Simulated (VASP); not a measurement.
Write the native input for VASP 6.6.1 that does the following.

```yaml
Task: single point
Functional: PBE
Potentials_or_basis: VASP PAW PBE potentials, release 64 (Al, Li_sv, Pt, C)
Cutoff: 520 eV
k_mesh: 4 × 4 × 4
Occupations: methfessel-paxton, width 0.15 eV
Spin: no spin polarisation
Dipole_correction: no
Further_INCAR_settings: ALGO = Fast; EDIFF = 1e-07; NBANDS = 20
```

The structure of Li2AlPtC (a cell with a defect) lies in POSCAR:

```
Li2AlPtC
1.0
    0.0290070000      3.0939640000      3.1039420000
    3.1237020000     -0.0235240000      3.1564730000
    3.2099790000      3.2327730000     -0.1098010000
Al Li Pt C
1 2 1 1
Direct
    0.8291729916      1.1014239142      0.0408622908
    0.4375875868      0.6825677440      0.3192424841
    0.0623975392      0.3198628695      0.3643487229
    0.7884125147      0.7481008756      0.6844375981
    0.3116672789      0.2465351299      0.8486866079
```

The cell was built by a generator and needn't be a form met in nature.

The input as run:

INCAR

```
SYSTEM = Li2AlPtC
  PREC = Accurate
  ENCUT = 520
  EDIFF = 1E-7
  ISMEAR = 1
  SIGMA = 0.15
  LREAL = .FALSE.
  LASPH = .TRUE.
  NELM = 100
  ALGO = Fast
  ISIF = 2
  LWAVE = .FALSE.
  LCHARG = .TRUE.
  GGA = PE
  LELF = .TRUE.
  LVHAR = .TRUE.
  NBANDS = 20
```

KPOINTS

```
regular mesh
0
G
  4 4 4
  0 0 0
```

Potentials or basis: VASP PAW PBE potentials, release 64 (Al, Li_sv, Pt, C).

The run is started by

```sh
$ cat potpaw_PBE.64/Al/POTCAR potpaw_PBE.64/Li_sv/POTCAR potpaw_PBE.64/Pt/POTCAR potpaw_PBE.64/C/POTCAR > POTCAR
$ mpirun -np 1 vasp_std > vasp.out
```

Results of the run:

* Largest force: 1.790 eV/Å
* Band gap on the k mesh: none (metal or under the smearing width)

Caveat: the k mesh is coarse (spacing up to 0.44 Å⁻¹), so the values aren't converged.

Wall time 69 s on 1 thread of Intel(R) Xeon(R) 6975P-C (Granite Rapids) (shared host), peak memory 0.24 GiB.
